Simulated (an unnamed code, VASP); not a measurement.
# Cross-check of TeO2 (relaxed from tellurite glass TeO2) between VASP and the unnamed code

Aim: how closely do two programs agree when they are given the same cell, functional and k mesh? The structure shown is the end of the unnamed-code relaxation below.

Calculated with the unnamed code; plane waves, with VASP 6.6.1 beside it; LDA.

**1. Set-up**

The cell holds 99 atoms: 33 Te and 66 O. Cell: a = 11.333 Å, b = 11.507 Å, c = 11.440 Å, α = 90.0°, β = 90.0°, γ = 90.0°. As first built, before any earlier steps moved the atoms or strained the cell (in the runner's words): 99 atoms (33 Te, 66 O) placed at random at 5.654 g/cm^3 and pushed apart to contact distance.

**2. The unnamed code: relaxation, LDA**

The unnamed code runs on its default PAW (the set named soft_2) files.

This run makes the geometry at which the two programs are then compared.

The input, input.yaml:

```yaml
crystal:
  lattice:
    - [12.12315, 0.0, 0.0]
    - [0.0, 12.29635, 0.0]
    - [0.0, 0.0, 12.10765]
  atoms:
    - { symbol: Te, position: [0.54094, 0.76896, 0.02282] }
    - { symbol: Te, position: [0.97252, 0.33603, 0.35952] }
    # ... one line an atom, as in the record's system
kpoints:
  mp_grid: { grid: [1, 1, 1] }
hamiltonian:
  xc: lda
scf:
  occupations: { method: fermi_dirac, width: 0.05 }
output:
  forces: true
  stress: true
relax:
  f_tol: 0.04
  max_steps: 60
  cell: { stress_tol: 0.1, fix: [alpha, beta, gamma] }
```

The run is started by

```
dft run input.yaml --threads 32 --pin off --max-ram 92160MiB --backend cuda --events-out ev --progress --plain --runs-dir out --max-vram 78GiB
```

Numbers of over 12 decimals in the logs are rounded to 6 here.

The program printed:

```text
Engine: dft, aarch64-unknown-linux-gnu
Pseudopotentials: kind: paw
Pseudopotential: Te, paw, valence charge 16, recommended cutoff 420 eV (normal), Te.paw
Pseudopotential: O, paw, valence charge 6, recommended cutoff 420 eV (normal), O.paw
[...]
Crystal: 99 atoms, lattice volume = 1804.893 Å³
Basis set: ecut = 420 eV, 35257 PW (Γ)
Bands: 561, of which v1, the nominal top of the filled ones, is band 462 counted from 1 (461 counted from 0)
k-points: 1
PAW frozen core: Te, regenerated for the run's functional, and the local potential with it (the file was generated under x = pbe(κ = 0.804, μ = 0.219515), c = pbe(β = 0.066725))
PAW frozen core: O, regenerated for the run's functional, and the local potential with it (the file was generated under x = pbe(κ = 0.804, μ = 0.219515), c = pbe(β = 0.066725))
[...]
relax step   1: F+E_penalty+E_count = -261866.79730935 eV  Δ(F+E_penalty+E_count) = +0.000e0 eV  max|allowed force component| = 7.081e-1 eV/Å  Δτ_max = 0.0000 Å  P = -6.094 GPa  Ω = 1804.893 Å³
[... from here on, the SCF cycles and remarks between the steps are left out ...]
relax step   2: F+E_penalty+E_count = -261870.25205719 eV  Δ(F+E_penalty+E_count) = -3.455e0 eV  max|allowed force component| = 1.100e0 eV/Å  Δτ_max = 0.1349 Å  P = +2.442 GPa  Ω = 1579.248 Å³
relax step   9: F+E_penalty+E_count = -261871.37956061 eV  Δ(F+E_penalty+E_count) = -1.880e-2 eV  max|allowed force component| = 7.282e-2 eV/Å  Δτ_max = 0.0379 Å  P = +0.016 GPa  Ω = 1546.068 Å³
relax step  17: F+E_penalty+E_count = -261871.04601834 eV  Δ(F+E_penalty+E_count) = -1.721e-2 eV  max|allowed force component| = 4.021e-2 eV/Å  Δτ_max = 0.0428 Å  P = -0.024 GPa  Ω = 1515.567 Å³
relax step  25: F+E_penalty+E_count = -261871.10988424 eV  Δ(F+E_penalty+E_count) = -1.849e-2 eV  max|allowed force component| = 1.207e-1 eV/Å  Δτ_max = 0.1331 Å  P = +0.020 GPa  Ω = 1507.323 Å³
relax step  33: F+E_penalty+E_count = -261871.33761458 eV  Δ(F+E_penalty+E_count) = -1.143e-2 eV  max|allowed force component| = 1.634e-1 eV/Å  Δτ_max = 0.0560 Å  P = -0.007 GPa  Ω = 1496.038 Å³
relax step  41: F+E_penalty+E_count = -261871.17816363 eV  Δ(F+E_penalty+E_count) = +2.075e-1 eV  max|allowed force component| = 3.069e-2 eV/Å  Δτ_max = 0.0000 Å  P = -0.120 GPa  Ω = 1496.129 Å³
relax step  42: F+E_penalty+E_count = -261871.20322377 eV  Δ(F+E_penalty+E_count) = -2.506e-2 eV  max|allowed force component| = 2.127e-1 eV/Å  Δτ_max = 0.0590 Å  P = +0.153 GPa  Ω = 1482.768 Å³
relax step  43: F+E_penalty+E_count = -261871.20027392 eV  Δ(F+E_penalty+E_count) = -2.211e-2 eV  max|allowed force component| = 2.017e-2 eV/Å  Δτ_max = 0.0117 Å  P = +0.030 GPa  Ω = 1492.005 Å³
relax step  44: F+E_penalty+E_count = -261871.17670363 eV  Δ(F+E_penalty+E_count) = +2.357e-2 eV  max|allowed force component| = 2.024e-2 eV/Å  Δτ_max = 0.0000 Å  P = +0.022 GPa  Ω = 1492.005 Å³
basis re-selected at this cell: Δ(F+E_penalty+E_count) = +2.357e-2 eV, ΔP = -0.007 GPa vs the last step (what re-selecting the basis moved, of the pressure what is left beyond the Pulay correction that the steps carried, after the strain that the cell walked since its last selection, with what the two solves' SCF thresholds leave and, on support functions, any second-order correction that the steps lacked; it is no m [...]
SCF converged after 5 iterations
Free energy (F): -261871.176704 eV
Internal energy: -261871.176704 eV  (E = F + TS)
E sigma→0 (E₀):  -261871.176704 eV
Fermi energy:    8.953661 eV
--- Forces (eV/Å), atoms counted from 1 ---
  max |Σ_I F_I| component: 8.36e-5 eV/Å
--- Stress (GPa, compression-positive) ---
        0.014740      -0.019565      -1.026320
       -0.019565       0.029719       0.254063
       -1.026320       0.254063       0.022001
  P = ⅓ Tr σ = 0.0222 GPa (0.222 kbar)
--- Band table (eV) ---
--- Relaxed structure (41 steps of the walk, 37 accepted, 3 SCFs on fresh bases) ---
  F+E_penalty+E_count = -261871.17670363 eV   max|allowed force component| = 2.024e-2 eV/Å   (the final SCF, on the basis selected at the relaxed cell)
  cell:  # Å, volume = 1492.0048 Å³
    - [11.333439, 0, 0]
    - [0, 11.507239, 0]
    - [0, 0, 11.440299]
  atoms:
    [... one line an atom ...]
```

Wall time 39 s (1 × NVIDIA GB200 (shared by up to 2 runs) with 32 threads of Arm Neoverse V2, shared host); peak memory 1.3 GiB.

**3. VASP: single point, LDA**

The same cell, functional (in two slightly different forms), mesh and smearing now go to VASP, with its own data sets.

Lines of VASP's logs that name or quote its potential files are left out.

The input, INCAR:

```
SYSTEM = TeO2
PREC = Accurate
ENCUT = 520
EDIFF = 1E-06
NELM = 120
ISMEAR = -1
SIGMA = 0.05
LREAL = Auto
ALGO = Normal
GGA = PW92
NBANDS = 368
LORBIT = 11
LWAVE = .FALSE.
LCHARG = .FALSE.
ISIF = 2
LASPH = .TRUE.
GGA_COMPAT = .FALSE.
EFERMI = MIDGAP
NCORE = 2
```

The input, POSCAR:

```
TeO2
1.0
   11.3334390000      0.0000000000      0.0000000000
    0.0000000000     11.5072390000      0.0000000000
    0.0000000000      0.0000000000     11.4402990000
Te O
33 66
Direct
    0.5367000000      0.7763600000      0.0421500000
    0.9309100000      0.3393600000      0.3525400000
    0.7038600000      0.3197200000      0.8242000000
    0.9989000000      0.0411200000      0.2239900000
    0.3473700000      0.6754600000      0.3493300000
    0.3495000000      0.0177900000      0.2490400000
    0.2095600000      0.3330100000      0.6895800000
    0.3543600000      0.4674500000      0.9330400000
    0.7460500000      0.5040800000      0.4815800000
    0.1666000000      0.2009400000      0.0207900000
    0.4777200000      0.1652200000      0.9483600000
    0.7374700000      0.5140400000      0.0847200000
    0.4976700000      0.3954700000      0.5405000000
    0.9469700000      0.7506600000      0.7699200000
    0.7108200000      0.1369900000      0.1271500000
    0.6142900000      0.6512000000      0.7536900000
    0.1727300000      0.8976500000      0.4917900000
    0.0519200000      0.4954900000      0.0344400000
    0.2151300000      0.9643500000      0.7725500000
    0.8850800000      0.8736000000      0.4953800000
    0.4583200000      0.1336200000      0.6385800000
    0.7162700000      0.7266400000      0.3034000000
    0.3473400000      0.6904800000      0.6763000000
    0.9759100000      0.1765700000      0.5899300000
    0.0378200000      0.5441600000      0.5877700000
    0.9050600000      0.8195400000      0.0344900000
    0.6332300000      0.9456300000      0.7663100000
    0.2446000000      0.8369900000      0.0123700000
    0.9178500000      0.1062000000      0.8479600000
    0.4831800000      0.3583200000      0.2019400000
[... 63 atom lines left out ...]
    0.0435500000      0.6188600000      0.7606500000
    0.3817700000      0.7242400000      0.0113300000
    0.8265800000      0.0181400000      0.1252100000
    0.5536100000      0.6845600000      0.1726200000
    0.0446800000      0.8430600000      0.8671400000
    0.8629100000      0.0698300000      0.5242700000
```

The input, KPOINTS:

```
Automatic mesh
0
Gamma
1 1 1
0 0 0
```

The projector-augmented-wave data sets are Te and O (LDA family, release 64).

The run is started by

```
mpirun -np 8 vasp_gam
```

The program printed:

```text
[banner, memory and clock lines left out]
running    8 mpi-ranks, on    1 nodes
[...]
|                                                                             |
|               ----> ADVICE to this user running VASP <----                  |
|                                                                             |
|     You enforced a specific xc type in the INCAR file but a different       |
|     [... a line on the potential file left out ...]
|     I HOPE YOU KNOW WHAT YOU ARE DOING!                                     |
|                                                                             |

 LDA part: xc-table for (Slater(with rela. corr.)+PW92), standard interpolation
 POSCAR, INCAR and KPOINTS ok, starting setup
[...]
entering main loop
       N       E                     dE             d eps       ncg     rms          rms(c)
DAV:   1     0.577278217285E+04    0.57728E+04   -0.33226E+05   744   0.157E+03
DAV:   2    -0.109038543666E+03   -0.58818E+04   -0.56305E+04   944   0.352E+02
DAV:   3    -0.705277232385E+03   -0.59624E+03   -0.58848E+03   832   0.119E+02
DAV:   4    -0.723960516147E+03   -0.18683E+02   -0.18548E+02   960   0.210E+01
[...]
DAV:  18    -0.599612431548E+03    0.13448E-04   -0.19115E-05   840   0.787E-03    0.247E-01
DAV:  19    -0.599612423402E+03    0.81463E-05   -0.14001E-05   840   0.646E-03    0.994E-02
DAV:  20    -0.599612422976E+03    0.42632E-06   -0.19148E-06   496   0.283E-03
   1 F= -.59961242E+03 E0= -.59961242E+03  d E =-.531858E-10
```

Parts of OUTCAR (step 3):

```text
  Total        0.4905993      1.0324399      0.4003447     -0.2885174      2.0466218     -9.8301541
  in kB        0.5268262      1.1086773      0.4299069     -0.3098221      2.1977483    -10.5560318
  external PRESSURE =       0.6884701 kB  Pullay stress =       0.0000000 kB

 POSITION                                       TOTAL-FORCE (eV/Angst)
 -----------------------------------------------------------------------------------
      6.08266      8.93376      0.48221         0.065159      0.138772     -0.062357
     10.55041      3.90510      4.03316        -0.127401      0.073956     -0.081917
      7.97715      3.67909      9.42909        -0.024029     -0.008714     -0.146842
     11.32097      0.47318      2.56251        -0.026002      0.036292      0.094889
      3.93690      7.77268      3.99644         0.129792      0.061405     -0.039787
      3.96104      0.20471      2.84909         0.074823      0.152782     -0.037314
[...]
5.25192      6.48928      8.32568        -0.004516      0.033851     -0.006191
      3.32240      9.53122      9.66911         0.033193     -0.000316     -0.000867
      5.07296      5.36859      0.98078        -0.037634      0.025358     -0.077764
      3.48628      3.60671      2.47740         0.018409     -0.005430     -0.037970
      6.33834      1.60929      8.91931         0.022391      0.011394      0.002714
      0.54525      9.43490      6.66775        -0.018365      0.013816      0.001519
      6.36577      3.55654     10.55860         0.019609      0.012943      0.013922
[...]
-----------------------------------------------------------------------------------
    total drift:                                0.030367      0.017704     -0.043250

  FREE ENERGIE OF THE ION-ELECTRON SYSTEM (eV)
  ---------------------------------------------------
  free  energy   TOTEN  =      -599.6124229755 eV

  energy  without entropy=     -599.6124229754  energy(sigma->0) =     -599.61242298

[... 3 further parts left out ...]
[key lines of the parts left out:]
E-fermi :   5.9485
```

The run ends at a pressure of 0.07 GPa, with forces up to 0.18 eV/Å.

**4. Comparison**

Known differences besides the potentials themselves: the data sets hold 924 valence electrons in the unnamed code (on its default PAW (the set named soft_2) files) and 594 in VASP; the cutoff is 420 eV in the unnamed code and 520 eV in VASP (PREC = Accurate, projectors in real space); VASP's log shows a relativistic correction to its local exchange, the unnamed code's none. Total energies have different zeros and are not compared.

Compared:

```csv
quantity,unnamed code,VASP,difference
gap on the k mesh (eV),2.607,2.582,+0.025
```

A gap on the mesh is an upper bound, since the band edges may lie between its points. VASP's last cycles still show a density residual of 1e-02, so its state may not be settled.

**5. Outcome**

```json
{"difference in gap on the k mesh (single point, LDA)": "0.025 eV"}
```

What this shows: The difference in gap on the k mesh is 0.025 eV (single point, LDA), within the 0.08 eV picked in this series as the mark of a large difference. The data sets hold unlike numbers of valence electrons (924 in the unnamed code and 594 in VASP), so part of the differences may come from the potentials. Such differences can come from data sets, numerical settings and the points named under the comparisons, not from the functional's error against experiment.

[Lines on the potential files, build, host, timing and source positions are cut from VASP's logs without a mark.]

[Logs are printed without paths, hosts, clocks, repeated set-up lines and the standing remarks that a program may print on its own settings, such as how far it seeks lower states.]

[Hosts, paths, dates, database ids (printed as entryN), source tags and the programs' standing remarks are cut or masked in the printed files.]

[VASP runs that did not converge can be left out without a line of their own.]
